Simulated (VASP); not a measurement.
# VRe4: core-level shifts, part 4 of 5

Which atoms of VRe4 bind their core electrons more tightly, and does the hole change the order?

VASP 6.6.1, plane waves and PAW; the level of theory is named at each step.

Still holding for the runs below: This run allows spin, but its moments start at zero, where symmetry between the spins tends to hold them, although V can carry a moment.

So far. Step 2 (Relaxation): The forces on the free atoms are under 0.05 eV/Å.

## (4) Core hole, atom Re4

This step: final-state core hole with the electron kept at the Fermi level, PBEsol, zero-moment start; plane waves and PAW (Re, Re, V_sv) (VASP 6.6.1).

A core electron of Re4 (4f) is moved to the Fermi level; this atom comes first in POSCAR as a species of its own.

Input file INCAR:

```
SYSTEM = VRe4
PREC = Normal
ENCUT = 330
EDIFF = 1E-05
NELM = 120
ISMEAR = 0
SIGMA = 0.1
LREAL = Auto
ALGO = Fast
GGA = PS
NBANDS = 112
ISPIN = 2
MAGMOM = 0 0 0 0 0 0 0 0 0 0 0 0 0 0 0 0 0 0 0 0
LASPH = .TRUE.
LMAXMIX = 4
LWAVE = .FALSE.
LCHARG = .FALSE.
KPAR = 2
NCORE = 4
ICORELEVEL = 2
CLNT = 1
CLN = 4
CLL = 3
CLZ = 1
ISIF = 0
```

Input file POSCAR:

```
VRe4
1.0
    5.9800000000      0.0000000000      0.0000000000
    0.0000000000      5.9800000000      0.0000000000
    0.0000000000      0.0000000000     19.9800000000
Re Re V
1 15 4
Direct
    0.5000000000      0.5000000000      0.6481634471
    0.0000000000      0.0000000000      0.6481634471
    0.5000000000      0.0000000000      0.6481634471
    0.0000000000      0.5000000000      0.6481634471
    0.2500000000      0.2500000000      0.5769307529
    0.7500000000      0.2500000000      0.5769307529
    0.2500000000      0.7500000000      0.5769307529
    0.7500000000      0.7500000000      0.5769307529
    0.2500000000      0.2500000000      0.4230692471
    0.7500000000      0.2500000000      0.4230692471
    0.2500000000      0.7500000000      0.4230692471
    0.7500000000      0.7500000000      0.4230692471
    0.0000000000      0.0000000000      0.3518365529
    0.5000000000      0.0000000000      0.3518365529
    0.0000000000      0.5000000000      0.3518365529
    0.5000000000      0.5000000000      0.3518365529
    0.0000000000      0.0000000000      0.5000000000
    0.5000000000      0.0000000000      0.5000000000
    0.0000000000      0.5000000000      0.5000000000
    0.5000000000      0.5000000000      0.5000000000
```

Input file KPOINTS:

```
Automatic mesh
0
Gamma
4 4 1
0 0 0
```

PAW data sets: Re, Re and V_sv (PBE family, release 64).

Launch:

```bash
$ mpirun -np 8 vasp_std
```

What it wrote:

```text
[banner, memory and clock lines left out]
running    8 mpi-ranks, on    1 nodes
 distrk:  each k-point on    4 cores,    2 groups
 distr:  one band on    4 cores,    1 groups

 POSCAR found type information on POSCAR ReReV
 POSCAR found :  3 types and      20 ions
 [... a notice as in an earlier step ...]

 LDA part: xc-table for (Slater+PW92), standard interpolation
 POSCAR, INCAR and KPOINTS ok, starting setup
 FFT: planning ... GRIDC
 FFT: planning ... GRID_SOFT
 FFT: planning ... GRID
 WAVECAR not read
 entering main loop
       N       E                     dE             d eps       ncg     rms          rms(c)
DAV:   1     0.199216751500E+04    0.19922E+04   -0.54948E+04  4376   0.118E+03
DAV:   2     0.232077524562E+01   -0.19898E+04   -0.18128E+04  4760   0.143E+03
DAV:   3    -0.266495046969E+03   -0.26882E+03   -0.24551E+03  5376   0.494E+02
DAV:   4    -0.309487507594E+03   -0.42992E+02   -0.39626E+02  5376   0.198E+02
DAV:   5    -0.317528921049E+03   -0.80414E+01   -0.76168E+01  5376   0.739E+01    0.199E+02
RMM:   6    -0.324020923896E+03   -0.64920E+01   -0.89071E+01  3553   0.747E+01    0.864E+01
RMM:   7    -0.419374178269E+03   -0.95353E+02   -0.18408E+02  4316   0.113E+02    0.191E+02
RMM:   8    -0.332770513443E+03    0.86604E+02   -0.41681E+01  3511   0.718E+01    0.788E+01
RMM:   9    -0.305114342602E+03    0.27656E+02   -0.17591E+01  3490   0.459E+01    0.309E+01
RMM:  10    -0.287992864678E+03    0.17121E+02   -0.46233E+01  4771   0.266E+01    0.624E+01
RMM:  11    -0.287472768576E+03    0.52010E+00   -0.11978E+01  5035   0.106E+01    0.615E+01
RMM:  12    -0.288490305918E+03   -0.10175E+01   -0.65446E+00  5114   0.527E+00    0.671E+01
RMM:  13    -0.290108660498E+03   -0.16184E+01   -0.42311E+00  4811   0.796E+00    0.527E+01
RMM:  14    -0.290065104132E+03    0.43556E-01   -0.47712E+00  4625   0.819E+00    0.388E+01
RMM:  15    -0.289805526217E+03    0.25958E+00   -0.27995E+00  4782   0.649E+00    0.238E+01
RMM:  16    -0.288797157111E+03    0.10084E+01   -0.93759E-01  4557   0.508E+00    0.150E+01
RMM:  17    -0.288470298141E+03    0.32686E+00   -0.87131E-01  4901   0.266E+00    0.126E+01
RMM:  18    -0.288154962926E+03    0.31534E+00   -0.43963E-01  4939   0.174E+00    0.108E+01
RMM:  19    -0.287222959000E+03    0.93200E+00   -0.11134E+00  4943   0.361E+00    0.462E+00
RMM:  20    -0.287243440591E+03   -0.20482E-01   -0.96272E-01  4964   0.363E+00    0.521E+00
RMM:  21    -0.287214205674E+03    0.29235E-01   -0.37431E-01  4990   0.140E+00    0.384E+00
RMM:  22    -0.287206414964E+03    0.77907E-02   -0.14950E-01  4478   0.134E+00    0.299E+00
RMM:  23    -0.287195404431E+03    0.11011E-01   -0.13510E-01  4892   0.789E-01    0.316E+00
RMM:  24    -0.287178521225E+03    0.16883E-01   -0.80797E-02  4790   0.738E-01    0.258E+00
RMM:  25    -0.287176328911E+03    0.21923E-02   -0.55064E-02  4816   0.685E-01    0.150E+00
RMM:  26    -0.287173487106E+03    0.28418E-02   -0.50632E-02  4939   0.547E-01    0.743E-01
RMM:  27    -0.287176465587E+03   -0.29785E-02   -0.22409E-02  4805   0.247E-01    0.749E-01
RMM:  28    -0.287177072953E+03   -0.60737E-03   -0.18411E-02  4875   0.177E-01    0.610E-01
RMM:  29    -0.287178856028E+03   -0.17831E-02   -0.86956E-03  4361   0.173E-01    0.570E-01
RMM:  30    -0.287177115258E+03    0.17408E-02   -0.12230E-02  4742   0.248E-01    0.197E-01
[...]
RMM:  35    -0.287178835232E+03   -0.16482E-03   -0.13880E-03  3121   0.809E-02    0.763E-02
RMM:  36    -0.287178936973E+03   -0.10174E-03   -0.94137E-04  2964   0.967E-02    0.642E-02
RMM:  37    -0.287179040684E+03   -0.10371E-03   -0.68341E-04  2947   0.110E-01    0.890E-02
RMM:  38    -0.287179108451E+03   -0.67767E-04   -0.52006E-04  3196   0.138E-01    0.543E-02
RMM:  39    -0.287179164360E+03   -0.55909E-04   -0.38728E-04  3117   0.118E-01    0.558E-02
RMM:  40    -0.287179209413E+03   -0.45053E-04   -0.27985E-04  3028   0.112E-01    0.322E-02
RMM:  41    -0.287179264064E+03   -0.54652E-04   -0.20710E-04  2976   0.105E-01    0.380E-02
RMM:  42    -0.287179291201E+03   -0.27137E-04   -0.13797E-04  2809   0.106E-01    0.323E-02
RMM:  43    -0.287179319252E+03   -0.28051E-04   -0.96560E-05  2788   0.122E-01    0.319E-02
RMM:  44    -0.287179336526E+03   -0.17274E-04   -0.76482E-05  2844   0.120E-01    0.185E-02
RMM:  45    -0.287179355563E+03   -0.19036E-04   -0.68855E-05  2796   0.108E-01    0.241E-02
RMM:  46    -0.287179363981E+03   -0.84182E-05   -0.43462E-05  2698   0.905E-02
   1 F= -.28717936E+03 E0= -.28713041E+03  d E =-.979095E-01  mag=    -0.0022
```

The job ended after 2.5 min (8 MPI ranks of AMD EPYC 7R43, shared host; peak memory 1.6 GiB).

From OUTCAR (step 4):

```text
 Subroutine GETGRP returns: Found  8 space group operations
 (whereof  8 operations were pure point group operations)

The static configuration has the point symmetry C_4v.

 Found      6 irreducible k-points:

   NELECT =     165.0000    total number of electrons

 the core state eigenenergies are
   1-  1s -71657.6699  2s -12441.1888  2p -10857.4268  3s  -2897.6289  3p  -2430.8046
       3d  -1902.7578  4s   -614.7688  4p   -460.6514  4d   -267.7527  4f    -52.9587
       5s    -84.4546  5p    -44.5449
   2-  1s -71629.5857  2s -12412.8014  2p -10829.0979  3s  -2869.5228  3p  -2402.7642
       3d  -1874.5083  4s   -594.3159  4p   -441.2633  4d   -249.4563  4f    -36.5616
       5s    -79.3125  5p    -41.1467
   3-  1s -71629.6525  2s -12412.8644  2p -10829.1612  3s  -2869.5824  3p  -2402.8237
       3d  -1874.5681  4s   -594.3703  4p   -441.3171  4d   -249.5094  4f    -36.6128
       5s    -79.3536  5p    -41.1829
   4-  1s -71629.6525  2s -12412.8644  2p -10829.1612  3s  -2869.5824  3p  -2402.8237
       3d  -1874.5681  4s   -594.3703  4p   -441.3171  4d   -249.5094  4f    -36.6128
       5s    -79.3536  5p    -41.1829
   5-  1s -71629.8264  2s -12413.1075  2p -10829.3996  3s  -2869.8443  3p  -2403.0854
       3d  -1874.8311  4s   -594.6603  4p   -441.6107  4d   -249.8086  4f    -36.9240
       5s    -79.7238  5p    -41.5763
   6-  1s -71629.8264  2s -12413.1075  2p -10829.3996  3s  -2869.8443  3p  -2403.0854
       3d  -1874.8311  4s   -594.6603  4p   -441.6107  4d   -249.8086  4f    -36.9240
       5s    -79.7238  5p    -41.5763
   7-  1s -71629.8264  2s -12413.1075  2p -10829.3996  3s  -2869.8443  3p  -2403.0854
       3d  -1874.8311  4s   -594.6603  4p   -441.6107  4d   -249.8086  4f    -36.9240
       5s    -79.7238  5p    -41.5763
   8-  1s -71629.8264  2s -12413.1075  2p -10829.3996  3s  -2869.8443  3p  -2403.0854
       3d  -1874.8311  4s   -594.6603  4p   -441.6107  4d   -249.8086  4f    -36.9240
       5s    -79.7238  5p    -41.5763
   9-  1s -71629.7368  2s -12413.0204  2p -10829.3122  3s  -2869.7627  3p  -2403.0038
       3d  -1874.7487  4s   -594.5871  4p   -441.5383  4d   -249.7373  4f    -36.8556
       5s    -79.6725  5p    -41.5354
  10-  1s -71629.7368  2s -12413.0204  2p -10829.3122  3s  -2869.7627  3p  -2403.0038
       3d  -1874.7487  4s   -594.5871  4p   -441.5383  4d   -249.7373  4f    -36.8556
       5s    -79.6725  5p    -41.5354
  11-  1s -71629.7368  2s -12413.0204  2p -10829.3122  3s  -2869.7627  3p  -2403.0038
       3d  -1874.7487  4s   -594.5871  4p   -441.5383  4d   -249.7373  4f    -36.8556
       5s    -79.6725  5p    -41.5354
  12-  1s -71629.7368  2s -12413.0204  2p -10829.3122  3s  -2869.7627  3p  -2403.0038
       3d  -1874.7487  4s   -594.5871  4p   -441.5383  4d   -249.7373  4f    -36.8556
       5s    -79.6725  5p    -41.5354
  13-  1s -71629.5084  2s -12412.7217  2p -10829.0182  3s  -2869.4454  3p  -2402.6867
       3d  -1874.4303  4s   -594.2419  4p   -441.1896  4d   -249.3829  4f    -36.4893
       5s    -79.2479  5p    -41.0886
[...]
19-  1s  -5358.1256  2s   -596.6764  2p   -497.1671
  20-  1s  -5358.1164  2s   -596.6615  2p   -497.1528

 E-fermi :   0.8522

 spin component 1
 k-point     1 :       0.0000    0.0000    0.0000
  band No.  band energies     occupation
    ...
     78       0.2434      1.00000
     79       0.2480      1.00000
     80       0.3265      1.00000
     81       0.6839      0.99133
     82       0.7229      0.96624
     83       1.3613      0.00000
     84       1.3613      0.00000
     85       1.4577      0.00000
     86       1.4650      0.00000
     87       1.4651      0.00000
    ...

 k-point     2 :       0.2500    0.0000    0.0000
  band No.  band energies     occupation
    ...
     77       0.2294      1.00000
     78       0.4180      1.00000
     79       0.5044      1.00000
     80       0.6779      0.99314
     81       0.8043      0.75076
     82       0.8633      0.43773
     83       0.8863      0.31460
     84       1.0284      0.00637
     85       1.0341      0.00506
     86       1.1072      0.00016
    ...

 k-point     3 :       0.5000    0.0000    0.0000
  band No.  band energies     occupation
    ...
     74      -0.5659      1.00000
     75      -0.1695      1.00000
     76      -0.1370      1.00000
     77       0.6714      0.99472
     78       0.7559      0.91327
     79       0.8617      0.44635
     80       0.8730      0.38403
     81       0.8828      0.33247
     82       0.9070      0.21896
     83       0.9532      0.07654
    ...

 k-point     4 :       0.2500    0.2500    0.0000
  band No.  band energies     occupation
    ...
     79       0.4559      1.00000
     80       0.5211      1.00000
     81       0.5749      0.99996
     82       0.6245      0.99936
     83       0.7558      0.91362
     84       0.9258      0.14900
     85       0.9966      0.02055
     86       1.0976      0.00026
     87       1.1435      0.00002
     88       1.1675      0.00000
    ...

 POSITION                                       TOTAL-FORCE (eV/Angst)
 -----------------------------------------------------------------------------------
      2.99000      2.99000     12.95031         0.000000     -0.000000     -0.027473
      0.00000      0.00000     12.95031         0.000000     -0.000000      0.145816
      2.99000      0.00000     12.95031         0.000000     -0.000000      0.095678
      0.00000      2.99000     12.95031         0.000000     -0.000000      0.095678
      1.49500      1.49500     11.52708        -0.116921     -0.116921      0.104865
      4.48500      1.49500     11.52708         0.116921     -0.116921      0.104865
      1.49500      4.48500     11.52708        -0.116921      0.116921      0.104865
      4.48500      4.48500     11.52708         0.116921      0.116921      0.104865
      1.49500      1.49500      8.45292         0.010282      0.010282      0.173984
      4.48500      1.49500      8.45292        -0.010282      0.010282      0.173984
      1.49500      4.48500      8.45292         0.010282     -0.010282      0.173984
      4.48500      4.48500      8.45292        -0.010282     -0.010282      0.173984
      0.00000      0.00000      7.02969         0.000000     -0.000000     -0.336356
      2.99000      0.00000      7.02969         0.000000     -0.000000     -0.422398
      0.00000      2.99000      7.02969         0.000000     -0.000000     -0.422398
      2.99000      2.99000      7.02969         0.000000     -0.000000     -0.308360
      0.00000      0.00000      9.99000         0.000000     -0.000000     -0.013270
      2.99000      0.00000      9.99000         0.000000     -0.000000     -0.049829
      0.00000      2.99000      9.99000         0.000000     -0.000000     -0.049829
      2.99000      2.99000      9.99000         0.000000     -0.000000      0.177346
 -----------------------------------------------------------------------------------
    total drift:                                0.000000      0.000000     -0.000061

  FREE ENERGIE OF THE ION-ELECTRON SYSTEM (eV)
  ---------------------------------------------------
  free  energy   TOTEN  =      -287.1793639809 eV

  energy  without entropy=     -287.0814544808  energy(sigma->0) =     -287.13040923

[... 6 parts as in an earlier step ...]

[... 9 further parts left out ...]
```

The data sets Re and Re keep the semicore shell frozen, which is cheaper and a little less accurate.

This step gave:

| Property | Result |
| --- | --- |
| free energy (TOTEN) | -287.1794 eV |
| energy at zero smearing | -287.1304 eV |
| Fermi energy | 0.8522 eV |

This is the reference for holes on Re.

## (5) Core hole, atom Re3

The same hole on the next atom.

INCAR is that of step 4.

Changes to POSCAR since step 4:

```diff
@@ -8,6 +8,6 @@
 Direct
-    0.5000000000      0.5000000000      0.6481634471
+    0.0000000000      0.5000000000      0.6481634471
     0.0000000000      0.0000000000      0.6481634471
     0.5000000000      0.0000000000      0.6481634471
-    0.0000000000      0.5000000000      0.6481634471
+    0.5000000000      0.5000000000      0.6481634471
     0.2500000000      0.2500000000      0.5769307529
```

KPOINTS is that of step 4.

Launch:

```bash
$ mpirun -np 8 vasp_std
```

What it wrote:

```text
[... set-up lines as in an earlier step ...]
 entering main loop
       N       E                     dE             d eps       ncg     rms          rms(c)
DAV:   1     0.199940058139E+04    0.19994E+04   -0.54808E+04  4360   0.118E+03
DAV:   2     0.349593299537E+01   -0.19959E+04   -0.18163E+04  4776   0.143E+03
DAV:   3    -0.266054374498E+03   -0.26955E+03   -0.24646E+03  5368   0.493E+02
DAV:   4    -0.309429892640E+03   -0.43376E+02   -0.39890E+02  5376   0.198E+02
[...]
RMM:  42    -0.287179360929E+03   -0.28533E-04   -0.14931E-04  2939   0.106E-01    0.364E-02
RMM:  43    -0.287179385012E+03   -0.24084E-04   -0.10087E-04  2827   0.102E-01    0.414E-02
RMM:  44    -0.287179393307E+03   -0.82948E-05   -0.75712E-05  2821   0.107E-01
   1 F= -.28717939E+03 E0= -.28713046E+03  d E =-.978734E-01  mag=    -0.0065
```

Wall time 2.3 min (8 MPI ranks); peak memory 1.7 GiB; 18 min of CPU time.

(Continued in part 5 of 5.)

[Lines on the potential files, build, host, timing and source positions are cut from VASP's logs without a mark.]

[Logs are printed without paths, hosts, clocks, repeated set-up lines and the standing remarks that a program may print on its own settings, such as how far it seeks lower states.]

[Hosts, paths, dates, database ids (printed as entryN), source tags and the programs' standing remarks are cut or masked in the printed files.]
